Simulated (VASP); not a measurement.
# PmN (Pm-3m) in VASP: notebook, part 2 of 2

VASP 6.6.1.

## Step 3: Single point, PBE+U, collinear spin (14.30 Å³/atom)

This run uses another cell than the first one, of 14.30 Å³/atom.

INCAR

```
SYSTEM = PmN
PREC     = Accurate       ! precision mode
ENCUT    = 600            ! plane-wave cutoff, eV
EDIFF    = 1E-6           ! SCF threshold, eV
ISMEAR   = 0              ! smearing method
SIGMA    = 0.05           ! smearing width, eV
LREAL    = .False.        ! projectors in reciprocal space
LASPH    = .True.         ! aspherical terms in the spheres
NELM     = 200            ! most SCF steps
ALGO     = Normal         ! electronic algorithm
ISIF     = 2              ! what is computed and relaxed
LWAVE    = .False.        ! write WAVECAR
LCHARG   = .False.        ! write CHGCAR
ISPIN    = 2              ! spin polarisation
MAGMOM   = 4.4 -0.15      ! initial moments
LORBIT   = 11             ! projections on sites
LMAXMIX  = 6              ! l up to which the mixer works
LDAU     = .True.         ! DFT+U
LDAUTYPE = 2            
LDAUL    = 3 -1           ! shell
LDAUU    = 6 0            ! U, eV
LDAUJ    = 0 0          
LDAUPRINT= 1            
GGA      = PE             ! functional
NBANDS   = 21             ! bands
GGA_COMPAT= .False.
```

KPOINTS

```
Automatic mesh
0
Gamma
  10 10 10
  0 0 0
```

POSCAR

```
PmN
1.0
    3.0579661174      0.0000000000      0.0000000000
    0.0000000000      3.0579661174      0.0000000000
    0.0000000000      0.0000000000      3.0579661174
Pm N
1 1
Direct
    0.0000000000      0.0000000000      0.0000000000
    0.5000000000      0.5000000000      0.5000000000
```

Potentials or basis: VASP PAW PBE potentials, release 64 (Pm, N).

On the command line:

```
$ cat potpaw_PBE.64/Pm/POTCAR potpaw_PBE.64/N/POTCAR > POTCAR
$ mpirun -np 1 vasp_std > vasp.out
```

Wall time 94 s (1 thread of Intel Xeon 8481C, shared host); peak memory 0.21 GiB.

The run converged. Its results:

* Free energy: -14.0715 eV
* Pressure: 3.5 GPa
* Band gap on the k mesh: zero (filled and empty bands overlap)
* Net moment: 4.00 μB per cell
* Site moments: Pm +4.17; N -0.25 μB
* Valence electrons inside the program's atomic spheres: Pm 12.39; N 3.59

Levels at points of the mesh, in eV from the Fermi level:
Spin up:
```tsv
k point	band 9	band 10	band 11	band 12	band 13	band 14	band 15	band 16
(0.00, 0.00, 0.00)	-0.83	-0.83	-0.20	-0.20	-0.20	0.70	0.70	0.70
(0.50, 0.00, 0.00)	-3.65	-1.08	-1.08	-0.49	-0.02	-0.02	0.30	1.45
(0.50, 0.50, 0.00)	-1.49	-1.49	-0.32	0.17	0.34	0.34	1.03	2.48
(0.50, 0.50, 0.50)	-3.86	-3.86	-3.86	0.11	0.11	0.11	1.57	8.22
```
Spin down:
```tsv
k point	band 5	band 6	band 7	band 8	band 9	band 10	band 11	band 12
(0.00, 0.00, 0.00)	-13.31	-0.04	-0.04	-0.04	0.05	0.05	4.57	4.64
(0.50, 0.00, 0.00)	-11.24	-4.13	-1.31	-1.31	1.32	3.95	4.43	4.83
(0.50, 0.50, 0.00)	-12.77	-1.50	-1.50	-0.24	2.01	3.49	4.89	4.89
(0.50, 0.50, 0.50)	-11.80	-4.65	-4.65	-4.65	4.54	5.11	5.11	5.11
```

Eigenvalues of the final occupation matrices:
| site | spin | trace | eigenvalues |
| --- | --- | --- | --- |
| site 1 f | 1 | 4.15 | 0.09 0.38 0.38 0.38 0.98 0.98 0.98 |
| site 1 f | 2 | 0.06 | 0.00 0.00 0.01 0.01 0.01 0.01 0.02 |

Caveat: the magnetic or orbital state may not be the lowest; the cell stands under pressure; spin-orbit coupling is left out, which moves the levels of the heavy elements.

## Step 4: Single point, PBE+U, collinear spin, ferromagnetic start

This run uses another cell than the first one, of 14.89 Å³/atom.

INCAR

```
SYSTEM = PmN
ALGO = Normal
EDIFF = 1E-6
ENCUT = 600
GGA = PE
GGA_COMPAT = .False.
ISIF = 2
ISMEAR = 0
ISPIN = 2
LASPH = .True.
LCHARG = .False.
LDAU = .True.
LDAUJ = 0 0
LDAUL = 3 -1
LDAUPRINT = 1
LDAUTYPE = 2
LDAUU = 6 0
LMAXMIX = 6
LORBIT = 11
LREAL = .False.
LWAVE = .False.
MAGMOM = 4.41 0
NBANDS = 21
NELM = 200
PREC = Accurate
SIGMA = 0.05
```

KPOINTS

```
k-points
0
Gamma
  6 6 6
  0 0 0
```

POSCAR

```
PmN
1.0
    3.0998612703      0.0000000000      0.0000000000
    0.0000000000      3.0998612703      0.0000000000
    0.0000000000      0.0000000000      3.0998612703
Pm N
1 1
Direct
    0.0000000000      0.0000000000      0.0000000000
    0.5000000000      0.5000000000      0.5000000000
```

On the command line:

```
$ cat potpaw_PBE.64/Pm/POTCAR potpaw_PBE.64/N/POTCAR > POTCAR
$ mpirun -np 1 vasp_std > vasp.out
```

It used 60 s of CPU time on 1 thread of Intel(R) Xeon(R) Processor (Emerald Rapids), with other jobs on the host.

Results (log left out):

```yaml
Free_energy: -14.0749 eV
Pressure: -1.8 GPa
Band_gap_on_the_k_mesh: zero (filled and empty bands overlap)
Net_moment: 4.00 μB per cell
Site_moments: Pm +4.20; N -0.28 μB
Valence_electrons_inside_the_program's_atomic_spheres: Pm 12.37; N 3.57
```

Levels at points of the mesh, in eV from the Fermi level:
Spin up:
```
           k point  band 9  band 10  band 11  band 12  band 13  band 14  band 15  band 16
(0.00, 0.00, 0.00)   -0.68    -0.68    -0.19    -0.19    -0.19     0.71     0.71     0.71
(0.50, 0.00, 0.00)   -3.56    -0.94    -0.94    -0.45    -0.02    -0.02     0.40     1.62
(0.50, 0.50, 0.00)   -1.44    -1.44    -0.15     0.15     0.32     0.32     1.04     2.54
(0.50, 0.50, 0.50)   -3.76    -3.76    -3.76     0.10     0.10     0.10     1.73     7.95
```
Spin down:
```tsv
k point	band 6	band 7	band 8	band 9	band 10	band 11
(0.00, 0.00, 0.00)	-0.05	-0.05	-0.05	0.22	0.22	4.68
(0.50, 0.00, 0.00)	-4.00	-1.21	-1.21	1.43	4.11	4.54
(0.50, 0.50, 0.00)	-1.49	-1.49	-0.19	2.02	3.39	5.00
(0.50, 0.50, 0.50)	-4.39	-4.39	-4.39	4.63	5.22	5.22
```

Eigenvalues of the final occupation matrices:
```
    site  spin  trace                         eigenvalues
site 1 f     1   4.17  0.08 0.39 0.39 0.39 0.98 0.98 0.98
site 1 f     2   0.05  0.00 0.00 0.00 0.00 0.00 0.00 0.02
```

Caveat: the magnetic or orbital state may not be the lowest; spin-orbit coupling is left out, which moves the levels of the heavy elements. The state reached can hang on the start; a lower one may exist.

## Step 5: Single point, PBE+U, collinear spin, ferromagnetic start

This run uses another cell than the first one, of 13.66 Å³/atom.

INCAR

```
SYSTEM = PmN
  ALGO = Normal
  EDIFF = 1E-6
  ENCUT = 600
  GGA = PE
  GGA_COMPAT = .False.
  ISIF = 2
  ISMEAR = 0
  ISPIN = 2
  LASPH = .True.
  LCHARG = .True.
  LDAU = .True.
  LDAUJ = 0 0
  LDAUL = 3 -1
  LDAUPRINT = 1
  LDAUTYPE = 2
  LDAUU = 6 0
  LELF = .True.
  LMAXMIX = 6
  LORBIT = 11
  LREAL = .False.
  LVHAR = .True.
  LWAVE = .False.
  MAGMOM = 4 0
  NBANDS = 21
  NELM = 200
  PREC = Accurate
  SIGMA = 0.05
```

KPOINTS

```
k-points
0
Gamma
  10 10 10
  0 0 0
```

POSCAR

```
PmN
1.0
    3.0119555253      0.0000000000      0.0000000000
    0.0000000000      3.0119555253      0.0000000000
    0.0000000000      0.0000000000      3.0119555253
Pm N
1 1
Direct
    0.0000000000      0.0000000000      0.0000000000
    0.5000000000      0.5000000000      0.5000000000
```

On the command line:

```
$ cat potpaw_PBE.64/Pm/POTCAR potpaw_PBE.64/N/POTCAR > POTCAR
$ mpirun -np 1 vasp_std > vasp.out
```

It took 1.8 min on 1 thread of Intel Xeon (Emerald Rapids), shared host; peak memory 0.21 GiB.

It converged, with:

```
Free energy                                           : -14.0168 eV
Pressure                                              : 10.2 GPa
Band gap on the k mesh                                : zero (filled and empty bands overlap)
Net moment                                            : 3.99 μB per cell
Site moments                                          : Pm +4.14; N -0.24 μB
Valence electrons inside the program's atomic spheres : Pm 12.43; N 3.62
```

Levels at points of the mesh, in eV from the Fermi level:
Spin up:
```tsv
k point	band 9	band 10	band 11	band 12	band 13	band 14	band 15	band 16
(0.00, 0.00, 0.00)	-1.02	-1.02	-0.21	-0.21	-0.21	0.67	0.67	0.67
(0.50, 0.00, 0.00)	-3.71	-1.26	-1.26	-0.54	-0.01	-0.01	0.17	1.30
(0.50, 0.50, 0.00)	-1.55	-1.55	-0.51	0.19	0.37	0.37	1.01	2.43
(0.50, 0.50, 0.50)	-3.93	-3.93	-3.93	0.13	0.13	0.13	1.45	8.53
```
Spin down:
```csv
k point,band 5,band 6,band 7,band 8,band 9,band 10,band 11,band 12
"(0.00, 0.00, 0.00)",-13.49,-0.15,-0.15,-0.07,-0.07,-0.07,4.49,4.52
"(0.50, 0.00, 0.00)",-11.21,-4.31,-1.47,-1.47,1.19,3.79,4.33,4.73
"(0.50, 0.50, 0.00)",-13.00,-1.56,-1.56,-0.36,2.00,3.61,4.81,4.81
"(0.50, 0.50, 0.50)",-11.93,-4.98,-4.98,-4.98,4.47,5.02,5.02,5.02
```

Eigenvalues of the final occupation matrices:
```tsv
site	spin	trace	eigenvalues
site 1 f	1	4.13	0.10 0.36 0.36 0.36 0.98 0.98 0.98
site 1 f	2	0.06	0.01 0.01 0.01 0.01 0.01 0.01 0.03
```

Caveat: the magnetic or orbital state may not be the lowest; the cell stands under pressure; spin-orbit coupling is left out, which moves the levels of the heavy elements. The state reached can hang on the start; a lower one may exist.

## Step 6: Overview

```csv
spin,cell,k mesh,gap on the mesh (eV),pressure (GPa),moment (μB)
collinear,"a = 3.042 Å, 2 atoms",10 × 10 × 10,none,5.7,4.00
collinear,"a = 3.058 Å, 2 atoms",10 × 10 × 10,none,3.5,4.00
"collinear, ferromagnetic start","a = 3.100 Å, 2 atoms",6 × 6 × 6,none,-1.8,4.00
"collinear, ferromagnetic start","a = 3.012 Å, 2 atoms",10 × 10 × 10,none,10.2,3.99
```

Alike in all rows: task single point; level PBE+U; potentials or basis VASP PAW PBE potentials, release 64 (Pm, N); Pm f U = 6.0 eV; cutoff (eV) 600; smearing gaussian 0.05 eV.

Caveats: the magnetic or orbital state may not be the lowest; spin-orbit coupling is left out, which moves the levels of the heavy elements; the cell stands under pressure (at least some runs).

Total energies depend on the potentials used, so only differences within one code and one set of settings carry meaning.
